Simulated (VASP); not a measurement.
All values below come from PBE GGA, VASP's PBE PAW potentials (set 64) (plane waves; VASP).

VASP input:

File KPOINTS:
```
Automatic mesh
0
Gamma
5 5 5
0 0 0
```

### INCAR
```
SYSTEM=PbSe
PREC=Accurate; ENCUT=300; LREAL=.FALSE.
LASPH=.TRUE.
EDIFF=1E-6; NELM=100; ALGO=Normal
LMAXMIX=4
ISMEAR=-1; SIGMA=0.02
GGA=PE
ISIF=2
LWAVE=.FALSE.; LCHARG=.FALSE.
```

### POSCAR
```
PbSe
1
    0.0000000000     3.1359510000     3.1359510000
    3.1359510000     0.0000000000     3.1359510000
    3.1359510000     3.1359510000     0.0000000000
Pb Se
1 1
Direct
  0.0000000000   0.0000000000   0.0000000000
  0.5000000000   0.5000000000   0.5000000000
```

POTCAR, in this order: Pb_d Se (PBE.64 set). Program: vasp_std.

Output of the run:

**OSZICAR**
```
       N       E                     dE             d eps       ncg     rms          rms(c)
DAV:   1     0.132684800661E+03    0.13268E+03   -0.70816E+03   280   0.930E+02
DAV:   2     0.604974907650E+00   -0.13208E+03   -0.13014E+03   310   0.302E+02
DAV:   3    -0.838745085666E+01   -0.89924E+01   -0.89607E+01   364   0.831E+01
DAV:   4    -0.853470331171E+01   -0.14725E+00   -0.14722E+00   316   0.137E+01
DAV:   5    -0.853989337726E+01   -0.51901E-02   -0.51900E-02   380   0.220E+00    0.273E+00
DAV:   6    -0.819983506113E+01    0.34006E+00   -0.94098E-01   390   0.680E+00    0.148E+00
DAV:   7    -0.819583908184E+01    0.39960E-02   -0.13779E-01   312   0.196E+00    0.852E-01
DAV:   8    -0.819941119733E+01   -0.35721E-02   -0.16109E-02   304   0.154E+00    0.182E-01
DAV:   9    -0.819883645649E+01    0.57474E-03   -0.32833E-03   400   0.573E-01    0.660E-02
DAV:  10    -0.819894483000E+01   -0.10837E-03   -0.26622E-04   298   0.121E-01    0.205E-02
DAV:  11    -0.819895515459E+01   -0.10325E-04   -0.57489E-05   330   0.864E-02    0.601E-03
DAV:  12    -0.819895539882E+01   -0.24423E-06   -0.33112E-06   340   0.159E-02
   1 F= -.81989554E+01 E0= -.81989554E+01  d E =-.395178E-10
```

OUTCAR:
```
------------------------ aborting loop because EDIFF is reached ----------------------------------------
  FORCE on cell =-STRESS in cart. coord.  units (eV):
  Direction    XX          YY          ZZ          XY          YZ          ZX
  --------------------------------------------------------------------------------------
  Total       -0.6125316     -0.6125316     -0.6125316     -0.0000000      0.0000000      0.0000000
  in kB      -15.9111405    -15.9111405    -15.9111405     -0.0000000      0.0000000      0.0000000
  external PRESSURE =     -15.9111405 kB  Pullay stress =       0.0000000 kB
  volume of cell :       61.68
      direct lattice vectors                 reciprocal lattice vectors
     0.000000000  3.135951000  3.135951000    -0.159441267  0.159441267  0.159441267
     3.135951000  0.000000000  3.135951000     0.159441267 -0.159441267  0.159441267
     3.135951000  3.135951000  0.000000000     0.159441267  0.159441267 -0.159441267
  FREE ENERGIE OF THE ION-ELECTRON SYSTEM (eV)
  ---------------------------------------------------
  free  energy   TOTEN  =        -8.1989553988 eV

  energy  without entropy=       -8.1989553988  energy(sigma->0) =       -8.19895540
```
(Selected blocks of OUTCAR.)

File OUTCAR:
```
 val. band max:        3.8557489049   @ k =   0.4000   0.0000   0.0000

 cond. band min:       5.0893253602   @ k =   0.4000   0.0000   0.0000


 Fermi energy:         4.2890685175

 k-point     1 :       0.0000    0.0000    0.0000
  band No.  band energies     occupation
      1     -12.5244      2.00000
      2     -12.5244      2.00000
      3     -12.5244      2.00000
      4     -12.5170      2.00000
      5     -12.5170      2.00000
      6      -8.8115      2.00000
      7      -2.2231      2.00000
      8       2.6367      2.00000
      9       2.6367      2.00000
     10       2.6367      2.00000
     11       8.7411      0.00000
     12       8.7411      0.00000
     13       8.7411      0.00000
     14      10.8662      0.00000

 k-point     2 :       0.2000    0.0000    0.0000
  band No.  band energies     occupation
      1     -12.5250      2.00000
      2     -12.5250      2.00000
      3     -12.5231      2.00000
      4     -12.5136      2.00000
      5     -12.5136      2.00000
      6      -8.5568      2.00000
      7      -2.9194      2.00000
      8       2.7292      2.00000
      9       2.7292      2.00000
     10       3.0893      2.00000
     11       6.9121      0.00000
     12       7.5467      0.00000
     13       7.5467      0.00000
     14      10.6860      0.00000

 k-point     3 :       0.4000    0.0000    0.0000
  band No.  band energies     occupation
      1     -12.5347      2.00000
      2     -12.5347      2.00000
      3     -12.5215      2.00000
      4     -12.5007      2.00000
      5     -12.5006      2.00000
      6      -8.0258      2.00000
      7      -4.0249      2.00000
      8       2.9470      2.00000
      9       2.9470      2.00000
     10       3.8557      2.00000
     11       5.0893      0.00000
     12       6.2363      0.00000
     13       6.2363      0.00000
     14      11.9327      0.00000

 k-point     4 :       0.2000    0.2000    0.0000
  band No.  band energies     occupation
...
```

At this cut-off the stress carries a Pulay error, which pulls relaxed volumes low. Unless said otherwise, spin-orbit coupling is left out, though it shifts the bands of the heavy elements here.

The structure comes from a computed database's PbSe entry; how it stands against other phases isn't given here. The cell was scaled from that entry's and not relaxed at this level. The 5×5×5 Gamma-centred mesh misses the L point, where rocksalt PbSe has both band edges, so the band edges printed above are only those of the mesh and the gap between them is much too wide.
